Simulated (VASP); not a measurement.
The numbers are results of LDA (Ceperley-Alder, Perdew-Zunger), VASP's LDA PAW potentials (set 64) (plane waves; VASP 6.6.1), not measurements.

A VASP calculation is set up with these files.

**KPOINTS**
```
Automatic mesh
0
Gamma
8 8 5
0 0 0
```

**POSCAR**
```
AlN
1
    1.5459248454    -2.6776203712     0.0000000000
    1.5459248454     2.6776203712     0.0000000000
    0.0000000000     0.0000000000     4.9514513911
Al N
2 2
Direct
  0.6666670000   0.3333330000   0.5000700257
  0.3333330000   0.6666670000   0.0000700257
  0.6666670000   0.3333330000   0.8819299743
  0.3333330000   0.6666670000   0.3819299743
```

### INCAR
```
SYSTEM = AlN
PREC = Accurate; ENCUT = 520; LREAL = .FALSE.
LASPH = .TRUE.
EDIFF = 1E-8; NELM = 100; ALGO = Normal
ISMEAR = 0; SIGMA = 0.01
IBRION = 8; NSW = 1
LWAVE = .FALSE.; LCHARG = .FALSE.
LEPSILON = .TRUE.
```

POTCAR, in this order: Al N (LDA.64 set). Program: vasp_std.

Output

### OUTCAR
```


 HEAD OF MICROSCOPIC STATIC DIELECTRIC TENSOR (INDEPENDENT PARTICLE, excluding Hartree and local field effects)
 ------------------------------------------------------
           4.630302     0.000000     0.000000
           0.000000     4.630302     0.000000
           0.000000     0.000000     4.831817
 ------------------------------------------------------

 MACROSCOPIC STATIC DIELECTRIC TENSOR (including local field effects in DFT)
 ------------------------------------------------------
           4.409054    -0.000000     0.000000
          -0.000000     4.409054     0.000000
           0.000000     0.000000     4.626983
 ------------------------------------------------------

 PIEZOELECTRIC TENSOR (including local field effects)  for field in x, y, z        (e  Angst)
          XX          YY          ZZ          XY          YZ          ZX
  --------------------------------------------------------------------------------
  x     0.00000    -0.00000     0.00000     0.00000     0.00000     0.85606
  y     0.00000     0.00000     0.00000     0.00000     0.85606     0.00000
  z     0.65598     0.65598    -0.97776     0.00000    -0.00000     0.00000

 PIEZOELECTRIC TENSOR (including local field effects)  for field in x, y, z        (C/m^2)
          XX          YY          ZZ          XY          YZ          ZX
  --------------------------------------------------------------------------------
  x     0.00000    -0.00000     0.00000     0.00000     0.00000     0.33459
  y     0.00000     0.00000     0.00000     0.00000     0.33459     0.00000
  z     0.25639     0.25639    -0.38216     0.00000    -0.00000     0.00000

 BORN EFFECTIVE CHARGES (including local field effects) (in |e|, cummulative output)
 ---------------------------------------------------------------------------------
 ion    1
    1     2.51041     0.00000     0.00000
    2     0.00000     2.51041     0.00000
    3     0.00000    -0.00000     2.67176
 ion    2
    1     2.51041     0.00000    -0.00000
    2     0.00000     2.51041    -0.00000
    3     0.00000     0.00000     2.67176
 ion    3
    1    -2.51041     0.00000     0.00000
    2     0.00000    -2.51041    -0.00000
    3     0.00000    -0.00000    -2.67176
 ion    4
    1    -2.51041     0.00000    -0.00000
    2     0.00000    -2.51041    -0.00000
    3    -0.00000     0.00000    -2.67176

   1 f  =   21.893561 THz   137.561302 2PiTHz  730.290594 cm-1    90.544453 meV

   2 f  =   20.416125 THz   128.278299 2PiTHz  681.008638 cm-1    84.434272 meV

   3 f  =   20.416125 THz   128.278299 2PiTHz  681.008637 cm-1    84.434272 meV

   4 f  =   20.084276 THz   126.193230 2PiTHz  669.939348 cm-1    83.061856 meV

   5 f  =   20.084276 THz   126.193230 2PiTHz  669.939347 cm-1    83.061855 meV

   6 f  =   18.678902 THz   117.363003 2PiTHz  623.061106 cm-1    77.249697 meV

   7 f  =   16.583378 THz   104.196436 2PiTHz  553.161944 cm-1    68.583309 meV

   8 f  =    7.167912 THz    45.037319 2PiTHz  239.095807 cm-1    29.644089 meV

   9 f  =    7.167912 THz    45.037319 2PiTHz  239.095807 cm-1    29.644089 meV

  10 f/i=    0.000979 THz     0.006154 2PiTHz    0.032669 cm-1     0.004050 meV

  11 f/i=    0.000979 THz     0.006154 2PiTHz    0.032669 cm-1     0.004050 meV

  12 f/i=    0.003034 THz     0.019064 2PiTHz    0.101210 cm-1     0.012548 meV

 MACROSCOPIC STATIC DIELECTRIC TENSOR IONIC CONTRIBUTION
 ------------------------------------------------------
           3.539170    -0.000000    -0.000000
          -0.000000     3.539170     0.000000
          -0.000000     0.000000     4.788722
 ------------------------------------------------------

 ELASTIC MODULI CONTR FROM IONIC RELAXATION (kBar)
 Direction    XX          YY          ZZ          XY          YZ          ZX
 --------------------------------------------------------------------------------
 XX        -768.0663    357.1084    452.9902      0.0000     -0.0000      0.0000
 YY         357.1084   -768.0663    452.9902     -0.0000      0.0000     -0.0000
 ZZ         452.9902    452.9902   -998.6427      0.0000      0.0000     -0.0000
 XY           0.0000     -0.0000      0.0000   -562.5873     -0.0000     -0.0000
 YZ           0.0000     -0.0000      0.0000     -0.0000   -146.2040      0.0000
 ZX           0.0000     -0.0000     -0.0000     -0.0000      0.0000   -151.7667
 --------------------------------------------------------------------------------

 PIEZOELECTRIC TENSOR IONIC CONTR  for field in x, y, z        (C/m^2)
          XX          YY          ZZ          XY          YZ          ZX
  --------------------------------------------------------------------------------
  x     0.00000    -0.00000    -0.00000    -0.00000     0.00000    -0.68962
  y     0.00000    -0.00000     0.00000    -0.00000    -0.67687     0.00000
  z    -0.93340    -0.93340     2.05772    -0.00000    -0.00000     0.00000
```
(Selected blocks of OUTCAR.)

The compound is AlN in the wurtzite structure. It was relaxed first.
